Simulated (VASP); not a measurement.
# KNaCl2 (R-3m) in VASP: single point with r2SCAN

Aim: the single point of KNaCl2 with r2SCAN.

Program: VASP 6.6.1. These are calculated values, not measurements. Logs are shortened: lines on timing, memory, paths and dates and some standing lists are left out, and cuts for length are marked.

### Step 1. The cell of the first run

It takes space group R-3m (No. 166, trigonal). The conventional cell has a = 4.186 Å, b = 4.186 Å, c = 20.834 Å, α = 90.00°, β = 90.00°, γ = 120.00°. Na (site symmetry -3m) has 6 Cl at 2.87 Å within 3.8 Å. Within 4.3 Å of K (site symmetry -3m) lie 6 Cl at 3.09 Å and 6 K at 4.19 Å and 6 Na at 4.23 Å. Within 4.0 Å of Cl (site symmetry 3m) lie 3 Na at 2.87 Å and 3 K at 3.09 Å and 3 Cl at 3.92 Å.

### Step 2. Single point, r2SCAN

Contents of POSCAR:

```
KNaCl2
1.0
    2.0932428109      1.2085343003      6.9445186844
   -2.0932428109      1.2085343003      6.9445186844
    0.0000000000     -2.4170686007      6.9445186844
Na K Cl
1 1 2
Direct
    1.0000000000      0.0000000000      0.0000000000
    0.5000000000      0.5000000000      0.5000000000
    0.2592844977      0.2592844977      0.2592844977
    0.7407155023      0.7407155023      0.7407155023
```

Contents of INCAR.step1:

```
ALGO = Normal
EDIFF = 1E-4
ENCUT = 520
GGA = PE
ISMEAR = -1
LASPH = True
LCHARG = False
LREAL = False
LWAVE = True
NBANDS = 23
NELM = 100
PREC = Accurate
SIGMA = 0.02
```

Contents of INCAR.step2:

```
ALGO = Normal
EDIFF = 1E-7
ENCUT = 520
ISIF = 2
ISMEAR = -1
ISTART = 1
LASPH = True
LCHARG = False
LMIXTAU = True
LREAL = False
LWAVE = False
METAGGA = R2SCAN
NBANDS = 23
NELM = 100
PREC = Accurate
SIGMA = 0.02
```

Contents of KPOINTS:

```
k-points
0
Gamma
  6 6 6
```

Potentials or basis: VASP PAW PBE potentials, release 64 (Na_pv, K_sv, Cl).

Run with:

```sh
> cat potpaw_PBE.64/Na_pv/POTCAR potpaw_PBE.64/K_sv/POTCAR potpaw_PBE.64/Cl/POTCAR > POTCAR
> cp INCAR.step1 INCAR
> mpirun -np 1 vasp_std > vasp.out
> cp INCAR.step2 INCAR
> mpirun -np 1 vasp_std > vasp.out
```

OUTCAR:

```text
EDIFF = 1E-7
   ENCUT = 520
   ISIF = 2
   ISMEAR = -1
   ISTART = 1
   LASPH = True
   LREAL = False
   METAGGA = R2SCAN
   NELM = 100
   PREC = Accurate

 ion  position               nearest neighbor table
   1  0.000  0.000  0.000-
   2  0.500  0.500  0.500-   3 3.09   4 3.09   3 3.09   3 3.09   4 3.09   4 3.09
   3  0.259  0.259  0.259-   2 3.09   2 3.09   2 3.09
   4  0.741  0.741  0.741-   2 3.09   2 3.09   2 3.09

  LATTYP: Found a trigonal (rhomboedric) cell.
 ALAT       =     7.3531326915
 COS(alpha) =     0.8379218742

  Lattice vectors:

 A1 = (   2.0932428109,   1.2085343003,   6.9445186844)
 A2 = (  -2.0932428109,   1.2085343003,   6.9445186844)
 A3 = (   0.0000000000,  -2.4170686007,   6.9445186844)

Analysis of symmetry for initial positions (statically):
=====================================================================
 Subroutine PRICEL returns:
 Original cell was already a primitive cell.

 Routine SETGRP: Setting up the symmetry group for a
 trigonal (rhombohedral) supercell.

 Subroutine GETGRP returns: Found 12 space group operations
 (whereof 12 operations were pure point group operations)
 out of a pool of 12 trial point group operations.

The static configuration has the point symmetry D_3d.

Analysis of symmetry for dynamics (positions and initial velocities):
=====================================================================
 Subroutine PRICEL returns:
 Original cell was already a primitive cell.

 Routine SETGRP: Setting up the symmetry group for a
 trigonal (rhombohedral) supercell.

 Subroutine GETGRP returns: Found 12 space group operations
 (whereof 12 operations were pure point group operations)
 out of a pool of 12 trial point group operations.

The dynamic configuration has the point symmetry D_3d.

 Subroutine INISYM returns: Found 12 space group operations
 (whereof 12 operations are pure point group operations),
 and found     1 'primitive' translations

----------------------------------------------------------------------------------------

                                     Primitive cell

  volume of cell :     105.4076

  direct lattice vectors                    reciprocal lattice vectors
     2.093242811  1.208534300  6.944518684     0.238863832  0.137908098  0.047999487
    -2.093242811  1.208534300  6.944518684    -0.238863832  0.137908098  0.047999487
     0.000000000 -2.417068601  6.944518684     0.000000000 -0.275816196  0.047999487

  length of vectors
     7.353132691  7.353132691  7.353132691     0.279961649  0.279961649  0.279961649

  position of ions in fractional coordinates (direct lattice)
     0.000000000  0.000000000  0.000000000
     0.500000000  0.500000000  0.500000000
     0.259284498  0.259284498  0.259284498
     0.740715502  0.740715502  0.740715502

  ion indices of the primitive-cell ions
   primitive index   ion index
                 1           1
                 2           2
                 3           3
                 4           4

----------------------------------------------------------------------------------------

 KPOINTS: k-points

Automatic generation of k-mesh.
 Grid dimensions read from file:
 generate k-points for:    6    6    6

 Generating k-lattice:

  Cartesian coordinates                     Fractional coordinates (reciprocal lattice)
     0.039810639  0.022984683  0.007999914     0.166666667 -0.000000000  0.000000000
    -0.039810639  0.022984683  0.007999914    -0.000000000  0.166666667  0.000000000
     0.000000000 -0.045969366  0.007999914    -0.000000000 -0.000000000  0.166666667

  Length of vectors
     0.046660275  0.046660275  0.046660275

  Shift w.r.t. Gamma in fractional coordinates (k-lattice)
     0.000000000  0.000000000  0.000000000

 Subroutine IBZKPT returns following result:
 ===========================================

 Found     32 irreducible k-points:

 Following reciprocal coordinates:
            Coordinates               Weight
  0.000000  0.000000  0.000000      1.000000
  0.166667 -0.000000 -0.000000      6.000000
  0.333333  0.000000 -0.000000      6.000000
  0.500000  0.000000 -0.000000      3.000000
  0.166667  0.166667 -0.000000      6.000000
  0.333333  0.166667 -0.000000     12.000000
[... 16 lines left out ...]
  0.500000  0.500000  0.166667      6.000000
 -0.333333  0.500000  0.166667     12.000000
 [... further k-points ...]
   k-points           NKPTS =     32   k-points in BZ     NKDIM =     32   number of bands    NBANDS=     23
   number of dos      NEDOS =    301   number of ions     NIONS =      4
   total plane-waves  NPLWV = 175616
   dimension x,y,z NGX =    56 NGY =   56 NGZ =   56
   dimension x,y,z NGXF=   112 NGYF=  112 NGZF=  112
   ions per type =               1   1   2
   NGX,Y,Z   is equivalent  to a cutoff of  12.66, 12.66, 12.66 a.u.
   NGXF,Y,Z  is equivalent  to a cutoff of  25.32, 25.32, 25.32 a.u.
 SYSTEM =  unknown system
   PREC   = accura    normal or accurate (medium, high low for compatibility)
   ISTART =      1    job   : 0-new  1-cont  2-samecut
   ICHARG =      0    charge: 1-file 2-atom 10-const
   ISPIN  =      1    spin polarized calculation?
   LNONCOLLINEAR =      F non collinear calculations
   LSORBIT =      F    spin-orbit coupling
   LASPH  =      T    aspherical Exc in radial PAW
   ENCUT  =  520.0 eV  38.22 Ry    6.18 a.u.  13.67 13.67 13.67*2*pi/ulx,y,z
   NELM   =    100;   NELMIN=  2; NELMDL=  0     # of ELM steps
   EDIFF  = 0.1E-06   stopping-criterion for ELM
   LREAL  =      F    real-space projection
   EDIFFG = 0.1E-05   stopping-criterion for IOM
   NSW    =      0    number of steps for IOM
   IBRION =     -1    ionic relax: 0-MD 1-quasi-New 2-CG
   NFREE  =      0    steps in history (QN), initial steepest desc. (CG)
   ISIF   =      2    stress and relaxation
   ISYM   =      2    0-nonsym 1-usesym 2-fastsym
   POTIM  = 0.5000    time-step for ionic-motion
   TEBEG  =    0.0;   TEEND  =   0.0 temperature during run
   PSTRESS=    0.0 pullay stress
   NELECT =      30.0000    total number of electrons
   NUPDOWN=      -1.0000    fix difference up-down
   EMIN   =  10.00;   EMAX   =-10.00  energy-range for DOS
   EFERMI =   0.00;   METHOD = LEGACY
   ISMEAR =    -1;   SIGMA  =   0.02  broadening in eV -4-tet -1-fermi 0-gaus
   EFERMI_NEDOS =   21; number of points for ismear=-14 and -15
   IALGO  =     38    algorithm
   IMIX   =      4    mixing-type and parameters
     AMIX     =   0.40;   BMIX     =  1.00
     AMIX_MAG =   1.60;   BMIX_MAG =  1.00
  volume/ion in A,a.u.               =      26.35       177.83
  Fermi-wavevector in a.u.,A,eV,Ry     =   1.076857  2.034964 15.777593  1.159620
  Thomas-Fermi vector in A             =   2.212753
   LORBIT       =      0    0 simple, 1 ext, 2 COOP (PROOUT), +10 PAW based schemes
   METAGGA = R2SCAN    functional components
   LHFCALC =     F    Hartree Fock is set to
   AEXX    =    0.0000 exact exchange contribution
   IVDW    =     0    specifies the selected vdW correction
   LEPSILON=     F    determine dielectric tensor
   LRPA    =     F    only Hartree local field effects (RPA)
 non-spin polarized calculation
  energy-cutoff  :      520.00
  volume of cell :      105.41
 maximum number of plane-waves:      2864
   NGX = 27   NGY = 27   NGZ = 27

 number of electron      29.9999996 magnetization

 Free energy of the ion-electron system (eV)
  ---------------------------------------------------
  ext. energy  EPLUGINS =         0.00000000
  ---------------------------------------------------
  free energy    TOTEN  =       -30.21437927 eV

  energy without entropy =      -30.21437927  energy(sigma->0) =      -30.21437927

 E-fermi :  -1.1543     XC(G=0):  -8.3315

 val. band max:       -1.6779877098   @ k =   0.0000   0.0000   0.0000
 cond. band min:       4.1286897769   @ k =   0.0000   0.0000   0.0000
 fundamental gap:      5.8066774868
 Fermi energy:        -1.1543471822

 k-point     1 :       0.0000    0.0000    0.0000
  band No.  band energies     occupation
      1     -30.0279      2.00000
      2     -23.2342      2.00000
      3     -23.2077      2.00000
      4     -23.2077      2.00000
      5     -14.6356      2.00000
      6     -14.5986      2.00000
[... 15 lines left out ...]
     22       9.2116      0.00000
     23      10.1768      0.00000

 k-point     2 :       0.1667   -0.0000   -0.0000
  band No.  band energies     occupation
      1     -30.0243      2.00000
      2     -23.2333      2.00000
      3     -23.2108      2.00000
      4     -23.2083      2.00000
      5     -14.6231      2.00000
      6     -14.5511      2.00000
[... 15 lines left out ...]
     22       9.3700      0.00000
     23       9.6351      0.00000

 k-point     3 :       0.3333    0.0000   -0.0000
  band No.  band energies     occupation
      1     -30.0172      2.00000
      2     -23.2315      2.00000
      3     -23.2168      2.00000
      4     -23.2095      2.00000
      5     -14.5763      2.00000
      6     -14.4756      2.00000
[... 15 lines left out ...]
     22       9.6330      0.00000
     23       9.6550      0.00000

 k-point     4 :       0.5000    0.0000   -0.0000
  band No.  band energies     occupation
      1     -30.0137      2.00000
      2     -23.2307      2.00000
      3     -23.2197      2.00000
      4     -23.2100      2.00000
      5     -14.5579      2.00000
      6     -14.4302      2.00000
[... 15 lines left out ...]
     22       9.6148      0.00000
     23       9.8633      0.00000

 k-point     5 :       0.1667    0.1667   -0.0000
  band No.  band energies     occupation
      1     -30.0243      2.00000
      2     -23.2333      2.00000
      3     -23.2108      2.00000
      4     -23.2083      2.00000
      5     -14.6442      2.00000
      6     -14.5285      2.00000
[... 15 lines left out ...]
     22       9.2759      0.00000
     23       9.3672      0.00000

 k-point     6 :       0.3333    0.1667   -0.0000
  band No.  band energies     occupation
      1     -30.0190      2.00000
      2     -23.2320      2.00000
      3     -23.2147      2.00000
      4     -23.2098      2.00000
      5     -14.5957      2.00000
      6     -14.4868      2.00000
[... 15 lines left out ...]
     22       9.5049      0.00000
     23       9.7358      0.00000

 k-point     7 :       0.5000    0.1667    0.0000
  band No.  band energies     occupation
      1     -30.0137      2.00000
      2     -23.2306      2.00000
      3     -23.2181      2.00000
      4     -23.2117      2.00000
      5     -14.5286      2.00000
      6     -14.4620      2.00000
[... 353 lines left out ...]
     22       9.6177      0.00000
     23       9.8486      0.00000

 k-point    21 :      -0.3333    0.3333    0.1667
  band No.  band energies     occupation
      1     -30.0137      2.00000
      2     -23.2306      2.00000
      3     -23.2181      2.00000
      4     -23.2117      2.00000
      5     -14.5235      2.00000
      6     -14.4681      2.00000
[... 15 lines left out ...]
     22       9.9902      0.00000
     23      10.1637      0.00000

 k-point    22 :      -0.1667    0.3333    0.1667
  band No.  band energies     occupation
      1     -30.0137      2.00000
      2     -23.2306      2.00000
      3     -23.2181      2.00000
      4     -23.2117      2.00000
      5     -14.5621      2.00000
      6     -14.4247      2.00000
[... 15 lines left out ...]
     22      10.0408      0.00000
     23      10.1097      0.00000

 k-point    23 :       0.5000    0.5000    0.1667
  band No.  band energies     occupation
      1     -30.0172      2.00000
      2     -23.2315      2.00000
      3     -23.2168      2.00000
      4     -23.2095      2.00000
      5     -14.5982      2.00000
      6     -14.4532      2.00000
[... 15 lines left out ...]
     22       9.6701      0.00000
     23       9.6738      0.00000

 k-point    24 :      -0.3333    0.5000    0.1667
  band No.  band energies     occupation
      1     -30.0137      2.00000
      2     -23.2306      2.00000
      3     -23.2181      2.00000
      4     -23.2117      2.00000
      5     -14.5441      2.00000
      6     -14.4461      2.00000
[... 15 lines left out ...]
     22       9.8244      0.00000
     23      10.2249      0.00000

 [... further k-points ...]
[... 5 lines left out ...]
  --------------------------------------------------------------------------------------
  -------------------------------------------------------------------------------------
  Total       -0.0743296     -0.0743296     -0.0589715      0.0000000      0.0000000      0.0000000
  in kB       -1.1297973     -1.1297973     -0.8963561      0.0000000      0.0000000      0.0000000
  external PRESSURE =      -1.0519836 kB  Pullay stress =       0.0000000 kB

 VOLUME and BASIS-vectors are now :
 -----------------------------------------------------------------------------
  energy-cutoff  :      520.00
  volume of cell :      105.41
      direct lattice vectors                 reciprocal lattice vectors
     2.093242811  1.208534300  6.944518684     0.238863832  0.137908098  0.047999487
    -2.093242811  1.208534300  6.944518684    -0.238863832  0.137908098  0.047999487
     0.000000000 -2.417068601  6.944518684     0.000000000 -0.275816196  0.047999487

 POSITION                                       TOTAL-FORCE (eV/Angst)
 -----------------------------------------------------------------------------------
      0.00000      0.00000      0.00000        -0.000000     -0.000000      0.000000
      0.00000     -0.00000     10.41678         0.000000      0.000000      0.000000
      0.00000     -0.00000      5.40182         0.000000     -0.000000      0.016712
      0.00000     -0.00000     15.43174         0.000000      0.000000     -0.016712
 -----------------------------------------------------------------------------------
    total drift:                               -0.000000     -0.000000      0.000000

  FREE ENERGIE OF THE ION-ELECTRON SYSTEM (eV)
  ---------------------------------------------------
  free  energy   TOTEN  =       -30.2143792668 eV

  energy  without entropy=      -30.2143792668  energy(sigma->0) =      -30.21437927
```

Run time: 13 min. Hardware: 1 thread of AMD EPYC 7R13 (Zen 3), shared host; peak memory 0.47 GiB.

Results:

```
Free energy            : -30.2144 eV
Pressure               : -0.1 GPa
Largest force          : 0.017 eV/Å
Band gap on the k mesh : 5.81 eV
```

Forces in eV/Å, atoms in the order of the input:
```
Na   0.000  0.000  0.000
K    0.000  0.000  0.000
Cl   0.000  0.000  0.017
Cl   0.000  0.000 -0.017
```

Caveat: the PAW data sets were made with another functional, which shifts forces and pressure a little. A k mesh can miss the band edges.
